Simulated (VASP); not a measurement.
# TePd (F-43m) in VASP: settings compared, part 2 of 2

VASP 6.6.1. The steps go on from the part before.

## (3) Single point, PBE

This run uses another cell than the first one, of 35.56 Å³/atom.

INCAR

```
SYSTEM = TePd
PREC = Accurate
ENCUT = 500
EDIFF = 1E-6
ISMEAR = -1
SIGMA = 0.05
LREAL = .False.
LASPH = .True.
NELM = 120
ALGO = Normal
ISIF = 2
LWAVE = .False.
LCHARG = .False.
GGA = PE
NBANDS = 15
GGA_COMPAT = .False.
```

KPOINTS

```
regular mesh
0
Gamma
  7 7 7
  0 0 0
```

POSCAR

```
TePd
1.0
    0.0000000000      3.2883795055      3.2883795055
    3.2883795055      0.0000000000      3.2883795055
    3.2883795055      3.2883795055      0.0000000000
Pd Te
1 1
Direct
    0.0000000000      0.0000000000      0.0000000000
    0.2500000000      0.2500000000      0.2500000000
```

Potentials or basis: VASP PAW PBE potentials, release 64 (Pd, Te).

Started as:

```console
$ cat potpaw_PBE.64/Pd/POTCAR potpaw_PBE.64/Te/POTCAR > POTCAR
$ mpirun -np 1 vasp_std > vasp.out
```

OUTCAR:

```text
SYSTEM = TePd
   PREC = Accurate
   ENCUT = 500
   EDIFF = 1E-6
   ISMEAR = -1
   LREAL = .False.
   LASPH = .True.
   NELM = 120
   ISIF = 2
   GGA = PE

 ion  position               nearest neighbor table
   1  0.000  0.000  0.000-   2 2.85   2 2.85   2 2.85   2 2.85
   2  0.250  0.250  0.250-   1 2.85   1 2.85   1 2.85   1 2.85

  LATTYP: Found a face centered cubic cell.
 ALAT       =     6.5767590110

  Lattice vectors:

 A1 = (   0.0000000000,   3.2883795055,   3.2883795055)
 A2 = (   3.2883795055,   0.0000000000,   3.2883795055)
 A3 = (   3.2883795055,   3.2883795055,   0.0000000000)

Analysis of symmetry for initial positions (statically):
=====================================================================
 Subroutine PRICEL returns:
 Original cell was already a primitive cell.

 Routine SETGRP: Setting up the symmetry group for a
 face centered cubic supercell.

 Subroutine GETGRP returns: Found 24 space group operations
 (whereof 24 operations were pure point group operations)
 out of a pool of 48 trial point group operations.

The static configuration has the point symmetry T_d .

Analysis of symmetry for dynamics (positions and initial velocities):
=====================================================================
 Subroutine PRICEL returns:
 Original cell was already a primitive cell.

 Routine SETGRP: Setting up the symmetry group for a
 face centered cubic supercell.

 Subroutine GETGRP returns: Found 24 space group operations
 (whereof 24 operations were pure point group operations)
 out of a pool of 48 trial point group operations.

The dynamic configuration has the point symmetry T_d .

 Subroutine INISYM returns: Found 24 space group operations
 (whereof 24 operations are pure point group operations),
 and found     1 'primitive' translations

----------------------------------------------------------------------------------------
[... 115 lines left out ...]
   AEXX    =    0.0000 exact exchange contribution
   IVDW    =     0    specifies the selected vdW correction
   LEPSILON=     F    determine dielectric tensor
   LRPA    =     F    only Hartree local field effects (RPA)
 non-spin polarized calculation
  energy-cutoff  :      500.00
  volume of cell :       71.12
 maximum number of plane-waves:      1829
 NGX is ok and might be reduce to    36
   NGX = 17   NGY = 17   NGZ = 17

 number of electron      16.0000002 magnetization

 Free energy of the ion-electron system (eV)
  ---------------------------------------------------
  ext. energy  EPLUGINS =         0.00000000
  ---------------------------------------------------
  free energy    TOTEN  =        -8.11519721 eV

  energy without entropy =       -8.09207209  energy(sigma->0) =       -8.10363465

 E-fermi :   2.9143     XC(G=0):  -8.4096

 val. band max:        2.9075086953   @ k =  -0.2857   0.1429   0.0000
 cond. band min:       2.9554513407   @ k =  -0.4286   0.2857   0.1429
 fundamental gap:      0.0479426455
 Fermi energy:         2.9142910808

 k-point     1 :       0.0000    0.0000    0.0000
  band No.  band energies     occupation
      1      -8.0508      2.00000
      2      -0.2154      2.00000
      3      -0.2154      2.00000
      4      -0.2154      2.00000
      5       1.0896      2.00000
      6       1.0896      2.00000
      7       4.2975      0.00000
      8       4.2975      0.00000
      9       4.2975      0.00000
     10       4.9696      0.00000
     11       8.8508      0.00000
     12       8.8508      0.00000
     13       8.8508      0.00000
     14      11.8210      0.00000
[... 329 lines left out ...]
      2      -0.3283      2.00000
      3      -0.0862      2.00000
      4       0.2893      2.00000
      5       0.9840      2.00000
      6       1.1803      2.00000
      7       1.4583      2.00000
      8       1.8706      2.00000
      9       2.5725      1.99785
     10       7.9310      0.00000
     11       8.6771      0.00000
     12       9.8405      0.00000
     13      10.5758      0.00000
     14      12.6670      0.00000
     15      13.8057      0.00000

------------------------ aborting loop because EDIFF is reached ----------------------------------------

  FORCE on cell =-STRESS in cart. coord.  units (eV):
  Direction    XX          YY          ZZ          XY          YZ          ZX
  --------------------------------------------------------------------------------------
  -------------------------------------------------------------------------------------
  Total       -3.9255343     -3.9255343     -3.9255343      0.0000000      0.0000000      0.0000000
  in kB      -88.4369113    -88.4369113    -88.4369113      0.0000000      0.0000000      0.0000000
  external PRESSURE =     -88.4369113 kB  Pullay stress =       0.0000000 kB

 VOLUME and BASIS-vectors are now :
 -----------------------------------------------------------------------------
  energy-cutoff  :      500.00
  volume of cell :       71.12
      direct lattice vectors                 reciprocal lattice vectors
     0.000000000  3.288379506  3.288379506    -0.152050577  0.152050577  0.152050577
     3.288379506  0.000000000  3.288379506     0.152050577 -0.152050577  0.152050577
     3.288379506  3.288379506  0.000000000     0.152050577  0.152050577 -0.152050577

 POSITION                                       TOTAL-FORCE (eV/Angst)
 -----------------------------------------------------------------------------------
      0.00000      0.00000      0.00000         0.000000      0.000000      0.000000
      1.64419      1.64419      1.64419        -0.000000     -0.000000     -0.000000
 -----------------------------------------------------------------------------------
    total drift:                                0.000000      0.000000      0.000000

  FREE ENERGIE OF THE ION-ELECTRON SYSTEM (eV)
  ---------------------------------------------------
  free  energy   TOTEN  =        -8.1151972100 eV

  energy  without entropy=       -8.0920720947  energy(sigma->0) =       -8.10363465
```

OSZICAR:

```text
N       E                     dE             d eps       ncg     rms          rms(c)
DAV:   1     0.687201740552E+02    0.68720E+02   -0.61683E+03   600   0.846E+02
DAV:   2    -0.578549040916E+01   -0.74506E+02   -0.67632E+02   719   0.169E+02
DAV:   3    -0.813017325110E+01   -0.23447E+01   -0.23287E+01   740   0.317E+01
DAV:   4    -0.816745648398E+01   -0.37283E-01   -0.37280E-01   928   0.384E+00
DAV:   5    -0.816756193956E+01   -0.10546E-03   -0.10545E-03   803   0.216E-01    0.411E+00
DAV:   6    -0.813142214650E+01    0.36140E-01   -0.18222E-01   677   0.389E+00    0.248E+00
DAV:   7    -0.812056986707E+01    0.10852E-01   -0.72187E-02   635   0.233E+00    0.153E+00
DAV:   8    -0.811532309651E+01    0.52468E-02   -0.32680E-02   705   0.163E+00    0.410E-01
DAV:   9    -0.811514127008E+01    0.18183E-03   -0.15016E-03   642   0.246E-01    0.131E-01
DAV:  10    -0.811517576538E+01   -0.34495E-04   -0.16376E-04   726   0.956E-02    0.243E-02
DAV:  11    -0.811519271785E+01   -0.16952E-04   -0.20560E-05   656   0.322E-02    0.575E-03
DAV:  12    -0.811519665530E+01   -0.39375E-05   -0.60410E-06   698   0.138E-02    0.788E-03
DAV:  13    -0.811519721005E+01   -0.55474E-06   -0.33500E-07   587   0.387E-03
   1 F= -.81151972E+01 E0= -.81036347E+01  d E =-.231251E-01
```

Wall time 37 s (1 thread of Intel Xeon 8481C, shared host); peak memory 0.21 GiB.

Results:

- Free energy: -8.1152 eV
- Pressure: -8.8 GPa
- Band gap on the k mesh: zero (bands 8 and 9 overlap by 1.99 eV)

Caveat: the cell stands under tension; spin-orbit coupling is left out, which moves the levels of the heavy elements.

## (4) Single point, PBE

This run uses another cell than the first one, of 34.83 Å³/atom.

INCAR

```
SYSTEM = TePd
PREC     = Accurate       ! precision mode
ENCUT    = 500            ! plane-wave cutoff, eV
EDIFF    = 1E-6           ! SCF threshold, eV
ISMEAR   = -1             ! smearing method
SIGMA    = 0.05           ! smearing width, eV
LREAL    = .FALSE.        ! projectors in reciprocal space
LASPH    = .TRUE.         ! aspherical terms in the spheres
NELM     = 120            ! most SCF steps
ALGO     = Normal         ! electronic algorithm
ISIF     = 2              ! what is computed and relaxed
LWAVE    = .FALSE.        ! write WAVECAR
LCHARG   = .FALSE.        ! write CHGCAR
GGA      = PE             ! functional
NBANDS   = 15             ! bands
GGA_COMPAT= .FALSE.
```

KPOINTS

```
Automatic mesh
0
G
  7 7 7
  0 0 0
```

POSCAR

```
TePd
1.0
    0.0000000000      3.2658556514      3.2658556514
    3.2658556514      0.0000000000      3.2658556514
    3.2658556514      3.2658556514      0.0000000000
Pd Te
1 1
Direct
    0.0000000000      0.0000000000      0.0000000000
    0.2500000000      0.2500000000      0.2500000000
```

Started as:

```console
$ cat potpaw_PBE.64/Pd/POTCAR potpaw_PBE.64/Te/POTCAR > POTCAR
$ mpirun -np 1 vasp_std > vasp.out
```

Run time: 19 s. Hardware: 1 thread of Intel Xeon 8481C, shared host; peak memory 0.21 GiB.

It converged, with:

| Quantity | Value |
| --- | --- |
| Free energy | -8.1940 eV |
| Pressure | -8.6 GPa |
| Band gap on the k mesh | zero (bands 8 and 9 overlap by 2.07 eV) |

Levels at points of the mesh, in eV from the Fermi level:
```tsv
k point	band 4	band 5	band 6	band 7	band 8	band 9	band 10	band 11	band 12	band 13
(0.00, 0.00, 0.00)	-3.21	-1.88	-1.88	1.44	1.44	1.44	2.11	5.95	5.95	5.95
```

Caveat: the cell stands under tension; spin-orbit coupling is left out, which moves the levels of the heavy elements.

## (5) The runs side by side

```tsv
level	cell	gap on the mesh (eV)	pressure (GPa)
PBEsol+D3(BJ)	a = 4.682 Å, angles 60.0°, 2 atoms	none	-12.7
PBE	a = 4.650 Å, angles 60.0°, 2 atoms	none	-8.8
PBE	a = 4.619 Å, angles 60.0°, 2 atoms	none	-8.6
```

Alike in all rows: task single point; potentials or basis VASP PAW PBE potentials, release 64 (Pd, Te); no spin polarisation; k mesh 7 × 7 × 7; cutoff (eV) 500; smearing fermi-dirac 0.05 eV.

Caveats: the cell stands under tension; spin-orbit coupling is left out, which moves the levels of the heavy elements; three body term missing (at least some runs); the PAW data sets were made with another functional, which shifts forces and pressure a little (at least some runs).

Total energies depend on the potentials used, so only differences within one code and one set of settings carry meaning.

The gap in the log of VASP goes by the Fermi energy; the results here count the filled bands.